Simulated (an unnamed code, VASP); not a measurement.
**RuPbS3 in two plane-wave programs**

Aim: how closely do two programs agree when they are given the same cell, functional and k mesh? The cell is generated by rule, not measured, and may not be a known phase. The cell is taken from a series of runs on this material, whose earlier steps may have relaxed, scaled, displaced or heated it; both programs get it as it stands.

Program: the unnamed code. Level of theory: plane waves, with VASP 6.6.1 beside it; PBEsol. Results are calculated unless marked as measured.

The structure was built from a prototype and need not be the compound's stable phase.

## 1. Set-up

The structure is cubic, space group Pm-3m (No. 221). The conventional cell has a = 4.624 Å, b = 4.624 Å, c = 4.624 Å, α = 90.00°, β = 90.00°, γ = 90.00°. Nearest to Pb lie 12 S at 3.27 Å. Nearest to Ru lie 6 S at 2.31 Å. Nearest to S lie 2 Ru at 2.31 Å and 4 Pb at 3.27 Å. Farther neighbours and most contacts between anions are not listed.

## 2. VASP: single point, PBEsol

A single point takes one fixed geometry, so differences don't come from the geometry; what else differs is listed under the comparison.

Lines of VASP's logs that name or quote its potential files are left out.

Contents of INCAR:

```
PREC     = Accurate       # precision mode
ENCUT    = 520            # plane-wave cutoff, eV
EDIFF    = 1E-6           # SCF threshold, eV
ISMEAR   = 0              # smearing method
SIGMA    = 0.08           # smearing width, eV
LREAL    = False          # projectors in reciprocal space
LASPH    = True           # aspherical terms in the spheres
NELM     = 60             # most SCF steps
ALGO     = Normal         # electronic algorithm
ISIF     = 2              # what is computed and relaxed
LWAVE    = False          # write WAVECAR
LCHARG   = False          # write CHGCAR
GGA      = PS             # functional
NBANDS   = 31             # bands
```

Contents of POSCAR:

```
RuPbS3
1.0
    0.0000000000     -4.6236537000      0.0000000000
    0.0000000000      0.0000000000      4.6236537000
   -4.6236537000      0.0000000000      0.0000000000
Pb Ru S
1 1 3
Direct
    0.0000000000      0.0000000000      0.0000000000
    0.5000000000      0.5000000000      0.5000000000
    0.5000000000      0.5000000000      0.0000000000
    0.5000000000      0.0000000000      0.5000000000
    0.0000000000      0.5000000000      0.5000000000
```

Contents of KPOINTS:

```
regular mesh
0
Gamma
  6 6 6
```

PAW data sets: Pb_d, Ru_pv and S (PBE family, release 64).

On the command line:

```sh
> mpirun -np 1 vasp_std > vasp.out
```

Numbers of over 12 decimals in the logs are rounded to 6 here.

Log:

```text
[banner, memory and clock lines left out]
POSCAR found type information on POSCAR PbRuS
 POSCAR found :  3 types and       5 ions
|                                                                             |
|                                                                             |
|     You enforced a specific xc type in the INCAR file but a different       |
|     [... a line on the potential file left out ...]
|     I HOPE YOU KNOW WHAT YOU ARE DOING!                                     |
|                                                                             |

 LDA part: xc-table for (Slater+PW92), standard interpolation
 POSCAR, INCAR and KPOINTS ok, starting setup
 FFT: planning ... GRIDC
 FFT: planning ... GRID_SOFT
 FFT: planning ... GRID
 WAVECAR not read
 entering main loop
N       E                     dE             d eps       ncg     rms          rms(c)
DAV:   1     0.461159299618E+03    0.46116E+03   -0.22882E+04  1304   0.154E+03
DAV:   2     0.143956423046E+02   -0.44676E+03   -0.42694E+03  1304   0.425E+02
DAV:   3    -0.275462291215E+02   -0.41942E+02   -0.39198E+02  1626   0.128E+02
DAV:   4    -0.292447685405E+02   -0.16985E+01   -0.16884E+01  1430   0.261E+01
DAV:   5    -0.293181103754E+02   -0.73342E-01   -0.73323E-01  1915   0.582E+00    0.225E+01
DAV:   6    -0.292251413613E+02    0.92969E-01   -0.28868E+01  1303   0.276E+01    0.172E+01
DAV:   7    -0.273553760414E+02    0.18698E+01   -0.14078E+01  1324   0.220E+01    0.790E+00
DAV:   8    -0.272121353010E+02    0.14324E+00   -0.93558E-01  1485   0.585E+00    0.197E+00
DAV:   9    -0.272103817028E+02    0.17536E-02   -0.47728E-02  1486   0.139E+00    0.315E-01
DAV:  10    -0.272104028257E+02   -0.21123E-04   -0.37078E-03  1742   0.444E-01    0.158E-01
DAV:  11    -0.272104507288E+02   -0.47903E-04   -0.20275E-04  1523   0.719E-02    0.772E-02
DAV:  12    -0.272104628750E+02   -0.12146E-04   -0.54646E-05  1580   0.649E-02    0.677E-03
DAV:  13    -0.272104617870E+02    0.10880E-05   -0.51758E-06  1514   0.188E-02    0.790E-03
DAV:  14    -0.272104618162E+02   -0.29224E-07   -0.32876E-07   942   0.349E-03
   1 F= -.27210462E+02 E0= -.27197480E+02  d E =-.259628E-01
```

From OUTCAR (step 2):

```text
 ion  position               nearest neighbor table
   1  0.000  0.000  0.000-   3 3.27   4 3.27   5 3.27   4 3.27   5 3.27   3 3.27   5 3.27   5 3.27
                             3 3.27   4 3.27   4 3.27   3 3.27
   2  0.500  0.500  0.500-   3 2.31   4 2.31   5 2.31   3 2.31   4 2.31   5 2.31
   3  0.500  0.500  0.000-   2 2.31   2 2.31   1 3.27   1 3.27   1 3.27   1 3.27
   4  0.500  0.000  0.500-   2 2.31   2 2.31   1 3.27   1 3.27   1 3.27   1 3.27
   5  0.000  0.500  0.500-   2 2.31   2 2.31   1 3.27   1 3.27   1 3.27   1 3.27

----------------------------------------------------------------------------------------

  volume of cell :      98.8453

  direct lattice vectors                    reciprocal lattice vectors
     0.000000000 -4.623653700  0.000000000     0.000000000 -0.216279173  0.000000000
     0.000000000  0.000000000  4.623653700     0.000000000  0.000000000  0.216279173
    -4.623653700  0.000000000  0.000000000    -0.216279173  0.000000000  0.000000000

 Following reciprocal coordinates:
            Coordinates               Weight
  0.000000  0.000000  0.000000      1.000000
  0.166667  0.000000  0.000000      6.000000
  0.333333  0.000000  0.000000      6.000000
  0.500000  0.000000  0.000000      3.000000
  0.166667  0.166667  0.000000     12.000000
  0.333333  0.166667  0.000000     24.000000
  0.500000  0.166667  0.000000     12.000000
  0.333333  0.333333  0.000000     12.000000
  0.500000  0.333333  0.000000     12.000000
  0.500000  0.500000  0.000000      3.000000
  0.166667  0.166667  0.166667      8.000000
  0.333333  0.166667  0.166667     24.000000
  0.500000  0.166667  0.166667     12.000000
  0.333333  0.333333  0.166667     24.000000
  0.500000  0.333333  0.166667     24.000000
  0.500000  0.500000  0.166667      6.000000
  0.333333  0.333333  0.333333      8.000000
[...]
7     -10.0387      2.00000
      8     -10.0301      2.00000
      9      -6.4312      2.00000
     10      -5.5377      2.00000
     11      -5.5035      2.00000
     12      -1.4358      2.00000
     13       1.1120      2.00000
     14       1.2838      2.00000
     15       1.7330      2.00000
     16       2.2357      2.00000
     17       2.5707      2.00000
     18       3.1201      2.00000
     19       4.8422      2.00000
     20       5.1594      2.00000
     21       6.2796      2.00000
     22       6.3271      2.00000
     23       6.7466      1.89540
     24       6.8873      0.38766
     25       8.6320      0.00000
     26       8.7874      0.00000
     27      10.3097      0.00000
     28      10.4362      0.00000
     29      11.3836      0.00000
     30      14.1695      0.00000
     31      14.8331      0.00000

 k-point    15 :       0.5000    0.3333    0.1667
  band No.  band energies     occupation
      1     -36.2713      2.00000
      2     -36.2705      2.00000
      3     -36.2688      2.00000
      4     -10.0645      2.00000
      5     -10.0491      2.00000
      6     -10.0456      2.00000
      7     -10.0373      2.00000
      8     -10.0256      2.00000
      9      -6.1799      2.00000
     10      -5.6122      2.00000
     11      -5.4808      2.00000
     12      -1.5079      2.00000
     13       0.6519      2.00000
     14       1.2484      2.00000
     15       1.7063      2.00000
     16       2.0868      2.00000
     17       2.7262      2.00000
     18       2.7540      2.00000
     19       4.7970      2.00000
     20       4.9465      2.00000
     21       6.3396      2.00000
     22       6.6055      1.99996
     23       6.8277      1.15043
     24       7.2332      0.00000
     25       8.6614      0.00000
     26       9.2983      0.00000
     27      10.1327      0.00000
     28      10.7453      0.00000
     29      11.6309      0.00000
     30      14.7689      0.00000
     31      14.8376      0.00000

 k-point    16 :       0.5000    0.5000    0.1667
  band No.  band energies     occupation
      1     -36.2713      2.00000
      2     -36.2713      2.00000
      3     -36.2688      2.00000
      4     -10.0715      2.00000
      5     -10.0487      2.00000
      6     -10.0487      2.00000
      7     -10.0357      2.00000
      8     -10.0214      2.00000
      9      -5.9344      2.00000
     10      -5.5477      2.00000
     11      -5.5477      2.00000
     12      -1.6425      2.00000
     13       0.4368      2.00000
     14       1.0262      2.00000
     15       1.9051      2.00000
     16       1.9051      2.00000
     17       2.3290      2.00000
     18       2.6450      2.00000
     19       4.7191      2.00000
     20       4.7191      2.00000
     21       6.8163      1.30317
     22       6.9455      0.05820
     23       7.0874      0.00001
     24       7.0874      0.00001
     25       8.6645      0.00000
     26       9.3571      0.00000
     27      10.8112      0.00000
     28      10.8112      0.00000
     29      12.7171      0.00000
     30      14.2602      0.00000
     31      14.2602      0.00000

 k-point    17 :       0.3333    0.3333    0.3333
  band No.  band energies     occupation
      1     -36.2705      2.00000
      2     -36.2705      2.00000
      3     -36.2705      2.00000
      4     -10.0581      2.00000
      5     -10.0562      2.00000
      6     -10.0562      2.00000
      7     -10.0288      2.00000
      8     -10.0288      2.00000
      9      -6.0906      2.00000
     10      -5.4657      2.00000
     11      -5.4657      2.00000
     12      -1.3651      2.00000
     13       0.9225      2.00000
     14       1.2262      2.00000
     15       1.2262      2.00000
     16       1.5665      2.00000
     17       1.5665      2.00000
     18       2.4413      2.00000
     19       5.9637      2.00000
     20       5.9637      2.00000
     21       6.2886      2.00000
     22       6.4271      2.00000
     23       6.4330      2.00000
     24       6.4330      2.00000
     25       9.6733      0.00000
     26      10.6800      0.00000
     27      10.6800      0.00000
     28      11.4467      0.00000
     29      11.4467      0.00000
     30      14.0470      0.00000
     31      14.8283      0.00000

------------------------ aborting loop because EDIFF is reached ----------------------------------------

  FORCE on cell =-STRESS in cart. coord.  units (eV):
  Direction    XX          YY          ZZ          XY          YZ          ZX
  --------------------------------------------------------------------------------------
  augment   148.37288   148.37288   148.37288    -0.00000     0.00000     0.00000
  -------------------------------------------------------------------------------------
  Total        0.0498777      0.0498777      0.0498777      0.0000000      0.0000000      0.0000000
  in kB        0.8084653      0.8084653      0.8084653      0.0000000      0.0000000      0.0000000
  external PRESSURE =       0.8084653 kB  Pullay stress =       0.0000000 kB

 VOLUME and BASIS-vectors are now :
 -----------------------------------------------------------------------------
  energy-cutoff  :      520.00
  volume of cell :       98.85
      direct lattice vectors                 reciprocal lattice vectors
     0.000000000 -4.623653700  0.000000000     0.000000000 -0.216279173  0.000000000
     0.000000000  0.000000000  4.623653700     0.000000000  0.000000000  0.216279173
    -4.623653700  0.000000000  0.000000000    -0.216279173  0.000000000  0.000000000

 POSITION                                       TOTAL-FORCE (eV/Angst)
 -----------------------------------------------------------------------------------
      0.00000      0.00000      0.00000         0.000000      0.000000      0.000000
     -2.31183     -2.31183      2.31183         0.000000      0.000000      0.000000
      0.00000     -2.31183      2.31183         0.000000      0.000000      0.000000
     -2.31183     -2.31183      0.00000         0.000000      0.000000      0.000000
     -2.31183      0.00000      2.31183         0.000000      0.000000      0.000000
 -----------------------------------------------------------------------------------
    total drift:                               -0.000000     -0.000000      0.000000

  FREE ENERGIE OF THE ION-ELECTRON SYSTEM (eV)
  ---------------------------------------------------
  free  energy   TOTEN  =       -27.2104618162 eV

  energy  without entropy=      -27.1844989976  energy(sigma->0) =      -27.19748041

[... 3 further parts left out ...]
```

This run has no spin polarisation, so a moment on Ru, if there is one, isn't seen.

## 3. The unnamed code: single point, PBEsol

The unnamed code runs on its default PAW (the set named soft_2) files.

The same cell, functional, mesh and smearing now go to the unnamed code, which takes its cutoff from its data sets.

Contents of input.yaml:

```yaml
crystal:
  lattice:
    - [0.0, -4.6236537, 0.0]
    - [0.0, 0.0, 4.6236537]
    - [-4.6236537, 0.0, 0.0]
  atoms:
    - { symbol: Pb, position: [0.0, 0.0, 0.0] }
    - { symbol: Ru, position: [0.5, 0.5, 0.5] }
    - { symbol: S, position: [0.5, 0.5, 0.0] }
    - { symbol: S, position: [0.5, 0.0, 0.5] }
    - { symbol: S, position: [0.0, 0.5, 0.5] }
kpoints:
  mp_grid: { grid: [6, 6, 6] }
  band_path:
    path:
      - [[0.0, 0.0, 0.0], [0.0, 0.5, 0.0], [0.5, 0.5, 0.0], [0.0, 0.0, 0.0], [0.5, 0.5, 0.5], [0.0, 0.5, 0.0]]
      - [[0.5, 0.5, 0.5], [0.5, 0.5, 0.0]]
    npoints: 10
hamiltonian:
  xc: pbesol
scf:
  occupations: { method: gaussian, width: 0.08 }
  n_extra_bands: 19
  max_iter: 150
  lower_state_search: "off"
output:
  eigenvalues: true
  forces: true
  stress: true
  fatbands: true
  write_density: true
  write_potential: true
  elf: true
  volumetric_format: npy
```

On the command line:

```sh
> dft run input.yaml --threads 4 --pin off --max-ram 9216MiB --backend cpu --events-out ev --progress --plain --runs-dir out
```

Log:

```text
scf.n_extra_bands = 19 over 24 filled bands (N_el = 48.0): the run solves 43 bands
Engine: dft, aarch64-unknown-linux-gnu
Pseudopotentials: kind: paw
Pseudopotential: Pb, paw, valence charge 14, recommended cutoff 420 eV (normal), Pb.paw
Pseudopotential: Ru, paw, valence charge 16, recommended cutoff 420 eV (normal), Ru.paw
Pseudopotential: S, paw, valence charge 6, recommended cutoff 420 eV (normal), S.paw
Functional definition: PBEsol
  exchange = pbesol_x
  correlation = pbesol_c
Crystal: 5 atoms, lattice volume = 98.845 Å³
Basis set: ecut = 420 eV, 1935 PW (Γ), exchange–correlation on 64×64×64 points (8 copies of the dense FFT grid, shifted against one another)
Bands: 43, of which v1, the nominal top of the filled ones, is band 24 counted from 1 (23 counted from 0)
Symmetry: 48 space group operations
Space group: Pm-3m (ITA 221), of the structure as read, at distance tolerance 4.6e-5 Å
k-points: 20 of 216
Non-local potential: Pb, projectors of the file, l = 0: 2, l = 1: 2, l = 2: 2, l = 3: 2
Non-local potential: Ru, projectors of the file, l = 0: 3, l = 1: 2, l = 2: 2, l = 3: 1
Non-local potential: S, projectors of the file, l = 0: 2, l = 1: 2, l = 2: 2
PAW form: soft (Blöchl's): semilocal exchange-correlation on the pseudo side does not see the compensation charge
PAW frozen core: Pb, regenerated for the run's functional, and the local potential with it (the file was generated under x = pbe(κ = 0.804, μ = 0.219515), c = pbe(β = 0.066725))
PAW frozen core: Ru, regenerated for the run's functional, and the local potential with it (the file was generated under x = pbe(κ = 0.804, μ = 0.219515), c = pbe(β = 0.066725))
PAW frozen core: S, regenerated for the run's functional, and the local potential with it (the file was generated under x = pbe(κ = 0.804, μ = 0.219515), c = pbe(β = 0.066725))
PAW one-centre angular grid: Pb, 590 points (default); XC on 64 Gauss nodes
PAW one-centre angular grid: Ru, 590 points (default); XC on 64 Gauss nodes
PAW one-centre angular grid: S, 110 points (default); XC on 64 Gauss nodes
Initial density: superposition of atomic densities (neutral atoms: chi_scale 0, normalization atom), corrected by the library's trained network
Initial wavefunctions: pseudopotential atomic-orbital guess
Functional: x = pbesol(κ = 0.804, μ = 0.123457), c = pbesol(β = 0.046)
SCF iter   1: F=—  HF=-20226.064406 eV  |F-HF|=—  |Δ(HF+E_count)|=         —  Δρ=4.43e-3  dr2=3.10e-2  ethr=1.77e-3  ⟨swp⟩=6.4  Hψ=4078  notcnv=0  defer=151
preconditioner: auto → Kerker (q_TF=auto, 2.419 Å⁻¹)  [metal: Δε(μ)=0.051 eV  Ē_g=16.065 eV  σ=0.080 eV  W_gap=0.34  n_scr=26 (ndim 8)  ℏωp=23.6 eV  f_vac=0.000  D(μ)=8.07/eV (n_scr^D=92)]
SCF iter   2: F=—  HF=-20226.060217 eV  |F-HF|=—  |Δ(HF+E_count)|=   4.19e-3  Δρ=2.71e-3  dr2=1.34e-2  ethr=6.45e-5  ⟨swp⟩=1.0  Hψ=1020  notcnv=0  defer=176
SCF iter   3: F=—  HF=-20226.056922 eV  |F-HF|=—  |Δ(HF+E_count)|=   3.29e-3  Δρ=6.12e-4  dr2=7.49e-4  ethr=2.79e-5  ⟨swp⟩=2.5  Hψ=956  notcnv=0  defer=176
SCF iter   4: F=—  HF=-20226.056753 eV  |F-HF|=—  |Δ(HF+E_count)|=   1.69e-4  Δρ=1.63e-4  dr2=7.62e-5  ethr=1.56e-6  ⟨swp⟩=2.3  Hψ=1045  notcnv=0  defer=176
SCF iter   5: F=—  HF=-20226.056966 eV  |F-HF|=—  |Δ(HF+E_count)|=   2.13e-4  Δρ=5.90e-5  dr2=7.25e-6  ethr=1.59e-7  ⟨swp⟩=1.2  Hψ=643  notcnv=0  defer=176
SCF iter   6: F=—  HF=-20226.056965 eV  |F-HF|=—  |Δ(HF+E_count)|=   1.23e-6  Δρ=1.36e-5  dr2=1.05e-7  ethr=1.51e-8  ⟨swp⟩=2.9  Hψ=1034  notcnv=0  defer=176
SCF iter   7: F=-20226.056965 eV  HF=-20226.056965 eV  |F-HF|=1.22e-9  |Δ(HF+E_count)|=   2.06e-8  Δρ=2.15e-6  dr2=3.40e-9  ethr=2.08e-10  ⟨swp⟩=16.1  Hψ=6726  notcnv=0
SCF 1 converged in 7 iterations: F = -20226.056965 eV  dr2 = 3.40e-9
  greatest PAW one-centre occupation: 0.998 electrons in one spin orbital (limit 2), on the Ru atom at site 1 (counted from 0), in its partial waves of l = 0
NSCF: frozen V_eff on 62 k-points
SCF converged after 7 iterations
Free energy (F): -20226.056965 eV
Harris-Foulkes:  -20226.056965 eV  (|F-HF|=1.22e-9)
Internal energy: -20226.030901 eV  (E = F + TS)
E sigma→0 (E₀):  -20226.043933 eV
Entropy (-TS):   -0.026064 eV (-5.213 meV/atom)
Fermi energy:    10.191905 eV
--- Per-component energies (eV) ---
  E_band       = -243.254626
  E_kinetic    = 1122.914977
  E_local      = -3569.874477  (includes V_loc(G=0)·N_el)
  E_nonlocal   = 785.079544
  E_hartree    = 1310.710349
  E_xc         = -696.160939
  E_vxc        = -632.539343  (∫ρ·V_xc dr)
  E_paw        = -15406.444707  (= ΣΔE_a)
  E_vpaw       = -570.255556  (= ΣTr[D̂ρ^β])
  E_aug_tail   = -0.000160  (compensation charges beyond the density's cutoff)
  E_ewald      = -3772.756750
  E_core_change = 0.501260  (= ΣΔE_core)
  E_smearing   = -0.026064  (= −TS)
  E_closure    = 0.000000  (closes the sum)
  Σ components = -20226.056965   (vs F -20226.056965, Δ=0.00e0)
--- Forces (eV/Å), atoms counted from 1 ---
  atom   1  Pb     0.00000000     0.00000000     0.00000000
  atom   2  Ru    -0.00000000    -0.00000000     0.00000000
  atom   3  S     -0.00000000    -0.00000000    -0.00000000
  atom   4  S     -0.00000000     0.00000000    -0.00000000
  atom   5  S     -0.00000000     0.00000000     0.00000000
  max |Σ_I F_I| component: 1.06e-28 eV/Å
--- Stress (GPa, compression-positive) ---
        0.154707       0.000000       0.000000
        0.000000       0.154707       0.000000
        0.000000       0.000000       0.154707
  P = ⅓ Tr σ = 0.1547 GPa (1.547 kbar)
--- Band table (eV; the first three rows and the last of 20) ---
  k-point 0: bands = [... 20 lower, 8.6491, 8.6491, 9.2081, 9.2081, 9.2081, 9.4263, 9.4263, 14.8106, ... 15 higher]
  k-point 1: bands = [... 20 lower, 8.4838, 8.9939, 8.9939, 9.4387, 9.4423, 9.4423, 10.6825, 13.7594, ... 15 higher]
  k-point 2: bands = [... 20 lower, 8.4604, 9.2114, 9.2114, 9.4531, 10.0102, 10.0102, 11.1611, 12.7463, ... 15 higher]
  k-point 19: bands = [... 20 lower, 9.7784, 9.7784, 10.2953, 10.2953, 10.2953, 15.4637, 15.4637, 15.4637, ... 15 higher]
```

It took 3.5 s on 4 threads of Arm Neoverse V2, shared host; peak memory 0.47 GiB.

## 4. Side by side

Known differences besides the potentials themselves: the data sets hold 48 valence electrons in the unnamed code (on its default PAW (the set named soft_2) files) and 46 in VASP; the cutoff is 420 eV in the unnamed code and 520 eV in VASP; the unnamed code makes its cores anew for this functional, VASP keeps those of its PBE data sets. Total energies have different zeros and are not compared.

The two programs side by side:

```
      quantity  unnamed  VASP  difference
pressure (GPa)    0.15  0.08       +0.07
```

## 5. Summary of results

```yaml
difference_in_pressure_single_point_pbesol: 0.074 GPa
```

What this shows: The difference in pressure is 0.074 GPa (single point, PBEsol), within the 1 GPa picked in this series as the mark of a large difference. The data sets hold unlike numbers of valence electrons (48 in the unnamed code and 46 in VASP), so part of the differences may come from the potentials. How closely two codes agree says nothing of how well the functional describes the real material.

[Lines on the potential files, build, host, timing and source positions are cut from VASP's logs without a mark.]

[Logs are printed without paths, hosts, clocks, repeated set-up lines and the standing remarks that a program may print on its own settings, such as how far it seeks lower states.]

[Hosts, paths, dates, database ids (printed as entryN), source tags and the programs' standing remarks are cut or masked in the printed files.]

[VASP runs that did not converge can be left out without a line of their own.]
